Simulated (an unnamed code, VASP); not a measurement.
# Cross-check of Si7Ge17 (generalised stacking fault on (111) (glide set) of a Ge-Si solid solution) between VASP and the unnamed code, part 2 of 2

One calculation is typed for both programs; each brings its own data sets. How far apart do they land? Of the first pair: The structure shown is the start of the unnamed-code relaxation below; VASP solves that cell, so the two are compared at the walk's first step.

VASP 6.6.1 and the unnamed code.

So far: Set-up; the unnamed code: relaxation, PBE.

### 3. VASP: single point, PBE, start cell, pair 1

Level of this step: PBE; plane waves and PAW (Ge_d, Si) (VASP).

The same cell, functional, mesh and smearing now go to VASP, with its own data sets.

Lines of VASP's logs that name or quote its potential files are left out.

The input, INCAR:

```
SYSTEM = Si7Ge17
PREC = Accurate
ENCUT = 410
EDIFF = 1E-06
NELM = 120
ISMEAR = 0
SIGMA = 0.025
LREAL = Auto
ALGO = Normal
GGA = PE
NBANDS = 464
LORBIT = 11
LWAVE = .FALSE.
LCHARG = .FALSE.
ISIF = 2
LASPH = .TRUE.
GGA_COMPAT = .FALSE.
EFERMI = MIDGAP
KPAR = 2
```

The input, POSCAR:

```
Si7Ge17
1.0
    6.8486500000      0.0000000000      0.0000000000
    0.0000000000     11.8622100000      0.0000000000
    6.2779500000      0.0000000000     19.5709100000
Ge Si
51 21
Direct
    0.4793501078      0.1676163211      0.0208983639
    0.3653647968      0.1667733078      0.1449907030
    0.6624952537      0.1668323188      0.1854589286
    0.8680658047      0.9989875411      0.1437286258
    0.0464032130      0.0008683036      0.3104199038
    0.3451266281      0.0008514434      0.3505202364
    0.6614730965      0.5002103318      0.1862713589
    0.5491464141      0.4997635348      0.3085702198
    0.8661556720      0.3344907905      0.1451593206
    0.1626594810      0.3322399452      0.1860005488
    0.3455374215      0.3336477773      0.3501676723
    0.8429669171      0.1662337794      0.3506581963
    0.7297491284      0.1671273734      0.4749804685
    0.2095890208      0.1658459933      0.6801421089
    0.5264212047      0.0005395285      0.5157297233
    0.4108148710      0.0005985394      0.6396789930
    0.5969428207      0.9995439298      0.8044899292
    0.8911058324      0.0019389304      0.8456786118
    0.4807240255      0.8327790521      0.0208012811
    0.6622960290      0.8328296329      0.1860107680
    0.5524744375      0.8321636525      0.3085395620
    0.9840803317      0.6663513797      0.0211180778
    0.8682856219      0.6677170612      0.1441578343
    0.1621481661      0.6677002009      0.1858574793
    0.0510302707      0.6677423516      0.3095614869
    0.3450315670      0.6658624320      0.3507195118
    0.2338329272      0.6672702641      0.4747505354
    0.8428013717      0.5018457775      0.3502494263
    0.7288138417      0.4994684802      0.4745512600
    0.0289902667      0.5001091702      0.5161487126
    0.9114438427      0.5003367838      0.6385906429
    0.2095038193      0.4992914474      0.6811589241
    0.0958673892      0.5013399695      0.8038512261
    0.7099931297      0.3345666617      0.6798406410
    0.5932651784      0.3332937117      0.8046789853
    0.8922846979      0.3333358624      0.8455713097
    0.7768420140      0.3334033034      0.9694694830
    0.3908568208      0.1674308582      0.8460976010
    0.2802062287      0.1666890065      0.9689891783
    0.8450337968      0.8327621919      0.3493910094
    0.7301560724      0.8332174190      0.4745206023
    0.0260849464      0.8328717836      0.5149377316
    0.9117085253      0.8340520021      0.6395921293
    0.2111761568      0.8347264127      0.6802902880
    0.0959951407      0.8329898054      0.8049702339
    0.5266353154      0.6663682400      0.5150501433
    0.4134337585      0.6677423516      0.6396892122
    0.7094578071      0.6659635936      0.6802494110
    0.5967042489      0.6668909082      0.8043519693
    0.8914187957      0.6660731854      0.8457194888
    0.3926261345      0.8336810763      0.8452187456
    0.5487053374      0.1664529628      0.3086213160
    0.9815628389      0.0002107533      0.0209494602
    0.1613280604      0.9998979954      0.1851114741
    0.2308969617      0.0002191834      0.4744490675
    0.4813276521      0.5002103318      0.0206684308
    0.3707029247      0.4997129540      0.1440096551
    0.9812231569      0.3347015438      0.0208421581
    0.0486116691      0.3325602902      0.3095717062
    0.2307404993      0.3338838210      0.4741578189
    0.0270755853      0.1673971376      0.5156888464
    0.9163564407      0.1672706856      0.6398578298
    0.0965178348      0.1651800128      0.8039380897
    0.7073871166      0.9997293928      0.6808676755
    0.7788372131      0.9988273686      0.9689176436
    0.3687250766      0.8325430084      0.1446381390
    0.5270021886      0.3333358624      0.5163224398
    0.4142611095      0.3332178405      0.6392804422
    0.7790826684      0.6656685390      0.9691118093
    0.3893112315      0.4991987159      0.8467005367
    0.2797022892      0.5009859040      0.9697300739
    0.2776416129      0.8337400872      0.9689993976
```

The input, KPOINTS:

```
Automatic mesh
0
Gamma
2 1 1
0 0 0
```

The projector-augmented-wave data sets are Ge_d and Si (PBE family, release 64).

Started as:

```
$ mpirun -np 8 vasp_std
```

Numbers of over 12 decimals in the logs are rounded to 6 here.

What it wrote:

```text
[banner, memory and clock lines left out]
running    8 mpi-ranks, on    1 nodes
[...]
|                                                                             |
|           W    W    AA    RRRRR   N    N  II  N    N   GGGG   !!!           |
|           W    W   A  A   R    R  NN   N  II  NN   N  G    G  !!!           |
|           W    W  A    A  R    R  N N  N  II  N N  N  G       !!!           |
|           W WW W  AAAAAA  RRRRR   N  N N  II  N  N N  G  GGG   !            |
|           WW  WW  A    A  R   R   N   NN  II  N   NN  G    G                |
|           W    W  A    A  R    R  N    N  II  N    N   GGGG   !!!           |
|                                                                             |
|     For optimal performance we recommend to set                             |
|       NCORE = 2 up to number-of-cores-per-socket                            |
|     NCORE specifies how many cores store one orbital (NPAR=cpu/NCORE).      |
|     This setting can greatly improve the performance of VASP for DFT.       |
|     The default, NCORE=1 might be grossly inefficient on modern             |
|     multi-core architectures or massively parallel machines. Do your        |
|     Unfortunately you need to use the default for GW and RPA                |
|     calculations (for HF NCORE is supported but not extensively tested      |
|     yet).                                                                   |
|                                                                             |

 LDA part: xc-table for (Slater+PW92), standard interpolation
 POSCAR, INCAR and KPOINTS ok, starting setup
[...]
entering main loop
       N       E                     dE             d eps       ncg     rms          rms(c)
DAV:   1     0.134647782761E+05    0.13465E+05   -0.26032E+05  1928   0.378E+03
DAV:   2     0.266468593277E+04   -0.10800E+05   -0.10529E+05  1856   0.929E+02
DAV:   3     0.740443178576E+02   -0.25906E+04   -0.24412E+04  1984   0.271E+02
DAV:   4    -0.307153384424E+03   -0.38120E+03   -0.36451E+03  2144   0.107E+02
[...]
DAV:  17    -0.325847728781E+03   -0.17155E-05   -0.79107E-06  1720   0.314E-02    0.241E-03
DAV:  18    -0.325847729958E+03   -0.11770E-05   -0.10355E-05  1608   0.118E-02    0.146E-03
DAV:  19    -0.325847730111E+03   -0.15320E-06   -0.30993E-06  1552   0.103E-02
   1 F= -.32584773E+03 E0= -.32584773E+03  d E =-.605917E-05
```

OUTCAR, selected parts (step 3):

```text
 POSITION                                       TOTAL-FORCE (eV/Angst)
 -----------------------------------------------------------------------------------
      3.41410      1.98830      0.40900         9.171068     -0.103266      3.640720
      3.41250      1.97830      2.83760        -0.132807     -0.518059     -0.055005
      5.70150      1.97900      3.62960         0.042788     -0.076245      0.384423
      6.84740     11.85020      2.81290         0.314715      0.111603     -0.253129
      2.26660      0.01030      6.07520         0.135423     -0.137997     -0.826656
      4.56420      0.01010      6.86000         0.266250      0.139416      0.308422
      5.69960      5.93360      3.64550        -0.317197      0.165438     -0.413020
      5.69810      5.92830      6.03900        -0.062452      0.027376      0.144490
      6.84330      3.96780      2.84090         0.036121     -0.100960     -0.665226
      2.28170      3.94110      3.64020         0.213265      0.623359      0.317093
      4.56480      3.95780      6.85310        -0.265230     -0.475044      0.221135
      7.97460      1.97190      6.86270        -0.287489      0.541426     -0.165842
      7.97970      1.98250      9.29580         0.304301      0.371350      0.197459
      5.70530      1.96730     13.31100        -0.151599      0.610983      0.336900
[...]
-----------------------------------------------------------------------------------
    total drift:                                0.002336     -0.001000     -0.000741

  FREE ENERGIE OF THE ION-ELECTRON SYSTEM (eV)
  ---------------------------------------------------
  free  energy   TOTEN  =      -325.8477301112 eV

  energy  without entropy=     -325.8477240520  energy(sigma->0) =     -325.84772708
```

The run ends at a pressure of 4.37 GPa, with forces up to 10.0 eV/Å.

### 4. Differences

Known differences besides the potentials themselves: the cutoff is 420 eV in the unnamed code and 410 eV in VASP (PREC = Accurate, projectors in real space). Total energies have different zeros and are not compared.

Forces on 8 of the 72 atoms, those with the largest forces and the largest differences (eV/Å; atoms numbered as in POSCAR):

```csv
atom,"unnamed code x, y, z","VASP x, y, z"
Ge1,"8.995, -0.106, 3.527","9.171, -0.103, 3.641"
Ge19,"7.223, -0.058, 2.632","7.178, -0.058, 2.612"
Ge37,"-6.978, 0.075, -2.252","-6.932, 0.074, -2.230"
Ge39,"-9.209, -0.020, -3.247","-9.385, -0.020, -3.361"
Si56,"6.969, 0.113, 2.649","6.938, 0.113, 2.630"
Si58,"7.367, 0.157, 2.527","7.324, 0.159, 2.504"
Si71,"-7.032, -0.131, -2.598","-6.999, -0.131, -2.581"
Si72,"-7.371, 0.140, -2.498","-7.331, 0.139, -2.476"
```

The forces differ by 22 meV/Å r.m.s., which is 1.2 % of the r.m.s. force of 1.853 eV/Å (both taken over all components).

### 5. The unnamed code: relaxation, PBE

This run makes the geometry at which the two programs are then compared.

The structure compared here is the end of the unnamed-code relaxation.

This is the run of step 2 again, met here at its other cell.

### 6. VASP: single point, PBE, relaxed atoms in a fixed cell, pair 2

The same cell, functional, mesh and smearing now go to VASP, with its own data sets.

INCAR is that of step 3.

The input, POSCAR:

```
Si7Ge17
1.0
    6.8486500000      0.0000000000      0.0000000000
    0.0000000000     11.8622100000      0.0000000000
    6.2779500000      0.0000000000     19.5709100000
Ge Si
51 21
Direct
    0.5293300000      0.1650300000      0.0160100000
    0.3995400000      0.1640100000      0.1413800000
    0.6946900000      0.1661600000      0.1845800000
    0.9079000000      0.9997000000      0.1386000000
    0.0717600000      0.0021200000      0.3040600000
    0.3598200000      0.0044200000      0.3511300000
    0.6881500000      0.4997900000      0.1803900000
    0.5654300000      0.4967100000      0.3063100000
    0.9037900000      0.3337600000      0.1385000000
    0.1966600000      0.3359400000      0.1832800000
    0.3541700000      0.3292200000      0.3516000000
    0.8597000000      0.1701500000      0.3479400000
    0.7365300000      0.1702000000      0.4748400000
    0.1854900000      0.1694200000      0.6833000000
    0.5206100000      0.0028600000      0.5158400000
    0.4029800000      0.0025300000      0.6418100000
    0.5679400000      0.0018400000      0.8053600000
    0.8580800000      0.0037900000      0.8514200000
    0.5239400000      0.8340100000      0.0161100000
    0.6887500000      0.8347300000      0.1810700000
    0.5659800000      0.8355300000      0.3066300000
    0.0269800000      0.6661200000      0.0131300000
    0.9006400000      0.6671300000      0.1389500000
    0.2004700000      0.6674800000      0.1797400000
    0.0691000000      0.6648900000      0.3053900000
    0.3608600000      0.6662500000      0.3489800000
    0.2316500000      0.6664600000      0.4738300000
    0.8623400000      0.4958900000      0.3482900000
    0.7289700000      0.4947500000      0.4743100000
    0.0286000000      0.4948200000      0.5157200000
    0.8995700000      0.4978100000      0.6410300000
    0.1964400000      0.4964000000      0.6832800000
    0.0714500000      0.4986700000      0.8093600000
    0.6876800000      0.3290400000      0.6806900000
    0.5619500000      0.3352400000      0.8070400000
    0.8587300000      0.3314400000      0.8496900000
    0.7352900000      0.3366800000      0.9755700000
    0.3511800000      0.1677700000      0.8485100000
    0.2273800000      0.1659200000      0.9742700000
    0.8630400000      0.8340700000      0.3477300000
    0.7330000000      0.8351800000      0.4729200000
    0.0279400000      0.8380900000      0.5159000000
    0.8964400000      0.8376100000      0.6416200000
    0.1917400000      0.8344600000      0.6843400000
    0.0623900000      0.8339100000      0.8096400000
    0.5279000000      0.6657500000      0.5158600000
    0.3992400000      0.6660400000      0.6408600000
    0.6914400000      0.6670500000      0.6845200000
    0.5598600000      0.6637700000      0.8102900000
    0.8542900000      0.6650500000      0.8531900000
    0.3571500000      0.8344800000      0.8521300000
    0.5673600000      0.1677200000      0.3079200000
    0.0237900000      0.9984600000      0.0151000000
    0.1973200000      0.9973200000      0.1809600000
    0.2285900000      0.0054700000      0.4748100000
    0.5222600000      0.5018900000      0.0162000000
    0.4020000000      0.5009000000      0.1371000000
    0.0316100000      0.3354600000      0.0153500000
    0.0702700000      0.3330300000      0.3066200000
    0.2339300000      0.3280900000      0.4759100000
    0.0272100000      0.1671400000      0.5177300000
    0.8986400000      0.1647500000      0.6391400000
    0.0629100000      0.1676300000      0.8068400000
    0.6959900000      0.0039700000      0.6820000000
    0.7366300000      0.9993000000      0.9748100000
    0.3990300000      0.8356100000      0.1396200000
    0.5181000000      0.3314600000      0.5174700000
    0.3981600000      0.3317100000      0.6385200000
    0.7255200000      0.6651000000      0.9760100000
    0.3570700000      0.4985500000      0.8528200000
    0.2370700000      0.4983900000      0.9738600000
    0.2290600000      0.8358000000      0.9749500000
```

KPOINTS is that of step 3.

Started as:

```
$ mpirun -np 8 vasp_std
```

What it wrote:

```text
[banner, memory and clock lines left out]
running    8 mpi-ranks, on    1 nodes
[...]
[... a notice as in an earlier step ...]

 LDA part: xc-table for (Slater+PW92), standard interpolation
 POSCAR, INCAR and KPOINTS ok, starting setup
[...]
entering main loop
       N       E                     dE             d eps       ncg     rms          rms(c)
DAV:   1     0.134007792095E+05    0.13401E+05   -0.25991E+05  1936   0.377E+03
DAV:   2     0.264683776694E+04   -0.10754E+05   -0.10480E+05  1856   0.936E+02
DAV:   3     0.698234519059E+02   -0.25770E+04   -0.24251E+04  1968   0.272E+02
DAV:   4    -0.316490211795E+03   -0.38631E+03   -0.36614E+03  2128   0.106E+02
[...]
DAV:  15    -0.337383801473E+03   -0.88164E-05   -0.54475E-05  2952   0.791E-02    0.419E-03
DAV:  16    -0.337383808389E+03   -0.69164E-05   -0.59080E-05  1800   0.244E-02    0.339E-03
DAV:  17    -0.337383808572E+03   -0.18312E-06   -0.39109E-06  1608   0.195E-02
   1 F= -.33738381E+03 E0= -.33738381E+03  d E =-.751067E-08
```

Hardware: 8 MPI ranks of Intel Xeon 6975P-C (Granite Rapids), shared host.

OUTCAR, selected parts (step 6):

```text
 POSITION                                       TOTAL-FORCE (eV/Angst)
 -----------------------------------------------------------------------------------
      3.72571      1.95762      0.31333         0.004663     -0.004514      0.003709
      3.62389      1.94552      2.76694        -0.003176     -0.003785     -0.003479
      5.91647      1.97102      3.61240        -0.005182      0.002774      0.000384
      7.08801     11.85865      2.71253         0.004091     -0.000088     -0.001902
      2.40033      0.02515      5.95073         0.002622     -0.001804     -0.008042
      4.66866      0.05243      6.87193        -0.003991      0.004243      0.004025
      5.84538      5.92861      3.53040        -0.005737      0.001225     -0.006585
      5.79543      5.89208      5.99477         0.006423      0.003192     -0.000733
      7.05924      3.95913      2.71057        -0.001951     -0.004321     -0.003465
      2.49748      3.98499      3.58696         0.005704      0.005310      0.005686
      4.63291      3.90528      6.88113        -0.013913     -0.002049     -0.000606
      8.07213      2.01836      6.80950        -0.011839     -0.000603     -0.007563
      8.02526      2.01895      9.29305         0.012224      0.000936      0.010838
      5.56008      2.00970     13.37280        -0.008461     -0.001538      0.000816
[...]
-----------------------------------------------------------------------------------
    total drift:                                0.001867      0.011809      0.017065

  FREE ENERGIE OF THE ION-ELECTRON SYSTEM (eV)
  ---------------------------------------------------
  free  energy   TOTEN  =      -337.3838085720 eV

  energy  without entropy=     -337.3838085645  energy(sigma->0) =     -337.38380857
```

The run ends at a pressure of 1.69 GPa, with forces up to 0.018 eV/Å.

### 7. Differences

The two programs side by side:

```csv
quantity,unnamed code,VASP,difference
gap on the k mesh (eV),0.187,0.190,-0.003
```

The largest component of a force difference here is 6 meV/Å. A gap on the mesh is an upper bound, since the band edges may lie between its points.

### 8. What came out

```
r.m.s. force difference (single point, PBE, start cell, pair 1)                            : 1.2 % of the r.m.s. force
difference in gap on the k mesh (single point, PBE, relaxed atoms in a fixed cell, pair 2) : -0.0026 eV
```

**Reading.** The r.m.s. force difference is 1.2 % of the r.m.s. force (single point, PBE, start cell, pair 1), within the 3 % picked in this series as the mark of a large difference. How closely two codes agree says nothing of how well the functional describes the real material.

[Lines on the potential files, build, host, timing and source positions are cut from VASP's logs without a mark.]

[Logs are printed without paths, hosts, clocks, repeated set-up lines and the standing remarks that a program may print on its own settings, such as how far it seeks lower states.]

[Hosts, paths, dates, database ids (printed as entryN), source tags and the programs' standing remarks are cut or masked in the printed files.]

[VASP runs that did not converge can be left out without a line of their own.]
